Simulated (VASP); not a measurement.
Calculation: PBE GGA, VASP's PBE PAW potentials (set 64) (plane waves; VASP).

Input for VASP

**POSCAR**
```
Si
1
    0.0000000000     2.7523149687     2.7523149687
    2.7523149687     0.0000000000     2.7523149687
    2.7523149687     2.7523149687     0.0000000000
Si
2
Direct
  0.0000000000   0.0000000000   0.0000000000
  0.2500000000   0.2500000000   0.2500000000
```

**INCAR**
```
LREAL=F   ! projection in real space or not
LEPSILON=T
ISMEAR=0   ! Gaussian
LCHARG=F
EDIFF=1E-8
SIGMA=0.01   ! width (eV)
NELM=100   ! most electronic steps
GGA=PE   ! PBE
ALGO=Normal   ! blocked Davidson
PREC=Accurate
SYSTEM=Si
ENCUT=400   ! plane-wave cut-off (eV)
LWAVE=F
LASPH=T
```

KPOINTS:
```
Automatic mesh
0
Gamma
8 8 8
0 0 0
```

POTCAR, in this order: Si (PBE.64 set). Program: vasp_std.

The run wrote:

OUTCAR:
```
 ion  position               nearest neighbor table
   1  0.000  0.000  0.000-   2 2.38   2 2.38   2 2.38   2 2.38
   2  0.250  0.250  0.250-   1 2.38   1 2.38   1 2.38   1 2.38
  LATTYP: Found a face centered cubic cell.
 ALAT       =     5.5046299374
 Subroutine PRICEL returns:
 Original cell was already a primitive cell.
 Subroutine GETGRP returns: Found 48 space group operations
The static configuration has the point symmetry T_d .
 The point group associated with its full space group is O_h .
The dynamic configuration has the point symmetry T_d .
 Subroutine INISYM returns: Found 48 space group operations
 Subroutine IBZKPT returns following result:
 Found     29 irreducible k-points:

 Following reciprocal coordinates:
            Coordinates               Weight
  0.000000  0.000000  0.000000      1.000000
  0.125000  0.000000  0.000000      8.000000
  0.250000  0.000000  0.000000      8.000000
  0.375000  0.000000  0.000000      8.000000
  0.500000  0.000000  0.000000      4.000000
  0.125000  0.125000  0.000000      6.000000
  0.250000  0.125000  0.000000     24.000000
  0.375000  0.125000  0.000000     24.000000
  0.500000  0.125000  0.000000     24.000000
 -0.375000  0.125000  0.000000     24.000000
 -0.250000  0.125000  0.000000     24.000000
 -0.125000  0.125000  0.000000     12.000000
  0.250000  0.250000  0.000000      6.000000
  0.375000  0.250000  0.000000     24.000000
  0.500000  0.250000  0.000000     24.000000
 -0.375000  0.250000  0.000000     24.000000
 -0.250000  0.250000  0.000000     12.000000
  0.375000  0.375000  0.000000      6.000000
  0.500000  0.375000  0.000000     24.000000
 -0.375000  0.375000  0.000000     12.000000
  0.500000  0.500000  0.000000      3.000000
  0.375000  0.250000  0.125000     24.000000
  0.500000  0.250000  0.125000     48.000000
...
```

**OSZICAR**
```
...
RMM:  14    -0.353422598657E+02   -0.19291E-09   -0.22119E-07   168   0.506E-05
 Linear response G [H, r] |phi>, progress :
  Direction:   3
       N       E                     dE             d eps       ncg     rms
RMM:   1    -0.223646248676E+02   -0.22365E+02    0.10046E+02  1066   0.467E+01
RMM:   2    -0.185317532569E+02    0.38329E+01   -0.23652E+00   740   0.113E+01
RMM:   3    -0.185362448379E+02   -0.44916E-02   -0.83412E-02   749   0.187E+00
RMM:   4    -0.185348980921E+02    0.13467E-02   -0.29001E-03   775   0.340E-01
RMM:   5    -0.185348452595E+02    0.52833E-04   -0.11875E-04   785   0.645E-02
RMM:   6    -0.185348434879E+02    0.17716E-05   -0.56875E-06   800   0.133E-02
RMM:   7    -0.185348433711E+02    0.11675E-06   -0.16897E-06   800   0.274E-03
RMM:   8    -0.185348433625E+02    0.85908E-08   -0.17759E-05   773   0.598E-04
RMM:   9    -0.185348433417E+02    0.20849E-07   -0.24312E-06   622   0.156E-04
RMM:  10    -0.185348433352E+02    0.64893E-08   -0.13206E-06   471   0.685E-05
RMM:  11    -0.185348433151E+02    0.20056E-07    0.34129E-07   344   0.587E-05
RMM:  12    -0.185348433156E+02   -0.48872E-09    0.22453E-06   223   0.585E-05
RMM:  13    -0.185348433170E+02   -0.13539E-08    0.41678E-06   179   0.589E-05
RMM:  14    -0.185348433170E+02    0.14595E-10   -0.15767E-06   156   0.585E-05
 Linear response to external field (no local field effect), progress :
  Direction:   1
       N       E                     dE             d eps       ncg     rms          rms(c)
RMM:   1    -0.196683315069E+01   -0.19668E+01   -0.99561E+00   954   0.514E+00
RMM:   2    -0.202417637857E+01   -0.57343E-01   -0.24364E-02   744   0.101E+00
RMM:   3    -0.202467926030E+01   -0.50288E-03   -0.53253E-04   726   0.116E-01
RMM:   4    -0.202468976548E+01   -0.10505E-04   -0.15545E-05   749   0.187E-02
RMM:   5    -0.202469009960E+01   -0.33412E-06   -0.59362E-07   752   0.288E-03
RMM:   6    -0.202469010862E+01   -0.90150E-08   -0.42200E-08   706   0.505E-04
 Linear response to external field (no local field effect), progress :
  Direction:   2
       N       E                     dE             d eps       ncg     rms          rms(c)
RMM:   1    -0.198460975236E+01   -0.19846E+01   -0.99678E+00   951   0.517E+00
RMM:   2    -0.204217159915E+01   -0.57562E-01   -0.23794E-02   744   0.993E-01
RMM:   3    -0.204263754694E+01   -0.46595E-03   -0.50149E-04   734   0.111E-01
RMM:   4    -0.204264722326E+01   -0.96763E-05   -0.14284E-05   753   0.177E-02
RMM:   5    -0.204264753288E+01   -0.30962E-06   -0.56120E-07   748   0.273E-03
RMM:   6    -0.204264754055E+01   -0.76728E-08   -0.41214E-08   701   0.474E-04
 Linear response to external field (no local field effect), progress :
  Direction:   3
       N       E                     dE             d eps       ncg     rms          rms(c)
RMM:   1    -0.718949325910E+00   -0.71895E+00   -0.36127E+00   945   0.356E+00
RMM:   2    -0.736761640502E+00   -0.17812E-01   -0.10152E-02   729   0.717E-01
RMM:   3    -0.736950256482E+00   -0.18862E-03   -0.18210E-04   724   0.824E-02
RMM:   4    -0.736953364548E+00   -0.31081E-05   -0.49893E-06   748   0.125E-02
RMM:   5    -0.736953453689E+00   -0.89142E-07   -0.17536E-07   743   0.186E-03
RMM:   6    -0.736953455218E+00   -0.15285E-08   -0.13884E-08   706   0.318E-04
 Linear response to external field, progress :
  Direction:   1
       N       E                     dE             d eps       ncg     rms          rms(c)
RMM:   1    -0.155512108567E+01   -0.15551E+01   -0.78288E+00  1911   0.460E+00
RMM:   2    -0.160101243524E+01   -0.45891E-01   -0.19866E-02  1506   0.908E-01    0.164E+00
RMM:   3    -0.156441294600E+01    0.36599E-01   -0.32031E-02  1465   0.999E-01    0.928E-01
RMM:   4    -0.162167310437E+01   -0.57260E-01   -0.36493E-02  1465   0.113E+00    0.175E-01
RMM:   5    -0.164279628430E+01   -0.21123E-01   -0.13697E-03  1474   0.292E-01    0.353E-02
RMM:   6    -0.164402160801E+01   -0.12253E-02   -0.35501E-05  1534   0.449E-02    0.182E-02
RMM:   7    -0.164500098802E+01   -0.97938E-03   -0.14827E-05  1496   0.300E-02    0.195E-03
RMM:   8    -0.164506819863E+01   -0.67211E-04   -0.35066E-07  1599   0.379E-03    0.653E-04
RMM:   9    -0.164506924835E+01   -0.10497E-05   -0.13858E-07  1533   0.188E-03    0.282E-04
RMM:  10    -0.164507083891E+01   -0.15906E-05   -0.31263E-07  1485   0.342E-04    0.608E-05
RMM:  11    -0.164507026320E+01    0.57570E-06   -0.14996E-07   990   0.615E-05    0.160E-05
RMM:  12    -0.164507077501E+01   -0.51181E-06    0.67366E-09   566   0.466E-05    0.241E-06
 Linear response to external field, progress :
  Direction:   2
       N       E                     dE             d eps       ncg     rms          rms(c)
RMM:   1    -0.155763534883E+01   -0.15576E+01   -0.78539E+00  1924   0.463E+00
RMM:   2    -0.160104487879E+01   -0.43410E-01   -0.19184E-02  1505   0.904E-01    0.164E+00
RMM:   3    -0.156441605890E+01    0.36629E-01   -0.31965E-02  1465   0.999E-01    0.928E-01
RMM:   4    -0.162170086941E+01   -0.57285E-01   -0.36580E-02  1465   0.113E+00    0.174E-01
RMM:   5    -0.164278844499E+01   -0.21088E-01   -0.13755E-03  1474   0.292E-01    0.352E-02
RMM:   6    -0.164402372793E+01   -0.12353E-02   -0.36176E-05  1528   0.451E-02    0.183E-02
RMM:   7    -0.164499956711E+01   -0.97584E-03   -0.14985E-05  1491   0.302E-02    0.196E-03
RMM:   8    -0.164506830946E+01   -0.68742E-04   -0.35260E-07  1595   0.382E-03    0.658E-04
RMM:   9    -0.164506920136E+01   -0.89189E-06   -0.10226E-07  1535   0.189E-03    0.283E-04
RMM:  10    -0.164507079784E+01   -0.15965E-05   -0.12873E-07  1489   0.343E-04    0.605E-05
RMM:  11    -0.164507024559E+01    0.55226E-06    0.33032E-08   998   0.619E-05    0.159E-05
RMM:  12    -0.164507075568E+01   -0.51009E-06    0.52173E-10   571   0.467E-05    0.235E-06
 Linear response to external field, progress :
  Direction:   3
       N       E                     dE             d eps       ncg     rms          rms(c)
RMM:   1    -0.155763579962E+01   -0.15576E+01   -0.78539E+00  1922   0.463E+00
RMM:   2    -0.160104487891E+01   -0.43409E-01   -0.19185E-02  1505   0.904E-01    0.164E+00
RMM:   3    -0.156441615309E+01    0.36629E-01   -0.31965E-02  1465   0.999E-01    0.928E-01
RMM:   4    -0.162170099007E+01   -0.57285E-01   -0.36580E-02  1465   0.113E+00    0.174E-01
RMM:   5    -0.164278838923E+01   -0.21087E-01   -0.13755E-03  1474   0.292E-01    0.352E-02
RMM:   6    -0.164402375219E+01   -0.12354E-02   -0.36181E-05  1533   0.451E-02    0.183E-02
RMM:   7    -0.164499954064E+01   -0.97579E-03   -0.14988E-05  1487   0.302E-02    0.196E-03
RMM:   8    -0.164506829504E+01   -0.68754E-04   -0.37228E-07  1601   0.382E-03    0.658E-04
RMM:   9    -0.164506918313E+01   -0.88809E-06   -0.27467E-07  1531   0.189E-03    0.283E-04
RMM:  10    -0.164507077903E+01   -0.15959E-05   -0.82778E-07  1486   0.343E-04    0.605E-05
RMM:  11    -0.164507022047E+01    0.55856E-06   -0.29667E-07   995   0.620E-05    0.159E-05
RMM:  12    -0.164507072429E+01   -0.50382E-06    0.47094E-11   576   0.467E-05    0.235E-06
```

### OUTCAR
```
------------------------ aborting loop because EDIFF is reached ----------------------------------------

 HEAD OF MICROSCOPIC STATIC DIELECTRIC TENSOR (INDEPENDENT PARTICLE, excluding Hartree and local field effects)
 ------------------------------------------------------
          14.898879    -0.000000     0.000000
           0.000000    14.898879     0.000000
          -0.000000     0.000000    14.898879
 ------------------------------------------------------

 MACROSCOPIC STATIC DIELECTRIC TENSOR (including local field effects in DFT)
 ------------------------------------------------------
          14.283108    -0.000000     0.000000
           0.000000    14.283108    -0.000000
           0.000000     0.000000    14.283108
 ------------------------------------------------------

 PIEZOELECTRIC TENSOR (including local field effects)  for field in x, y, z        (e  Angst)
          XX          YY          ZZ          XY          YZ          ZX
  --------------------------------------------------------------------------------
  x     0.00000     0.00000     0.00000     0.00000     0.00000     0.00000
  y    -0.00000    -0.00000     0.00000     0.00000     0.00000     0.00000
  z     0.00000     0.00000    -0.00000     0.00000     0.00000     0.00000

 PIEZOELECTRIC TENSOR (including local field effects)  for field in x, y, z        (C/m^2)
          XX          YY          ZZ          XY          YZ          ZX
  --------------------------------------------------------------------------------
  x     0.00000     0.00000     0.00000     0.00000     0.00000     0.00000
  y    -0.00000    -0.00000     0.00000     0.00000     0.00000     0.00000
  z     0.00000     0.00000    -0.00000     0.00000     0.00000     0.00000

 BORN EFFECTIVE CHARGES (including local field effects) (in |e|, cummulative output)
 ---------------------------------------------------------------------------------
 ion    1
    1    -0.00000     0.00000     0.00000
    2     0.00000     0.00000     0.00000
    3    -0.00000     0.00000     0.00000
 ion    2
    1     0.00000     0.00000     0.00000
    2     0.00000    -0.00000     0.00000
    3     0.00000    -0.00000    -0.00000
```
(Selected blocks of OUTCAR.)

The dielectric response may not be converged in the k-mesh; for small gaps it tends to come out too large.

The compound is Si in the diamond structure. This cell is one point of a volume scan, at 1.02 of the reference volume.
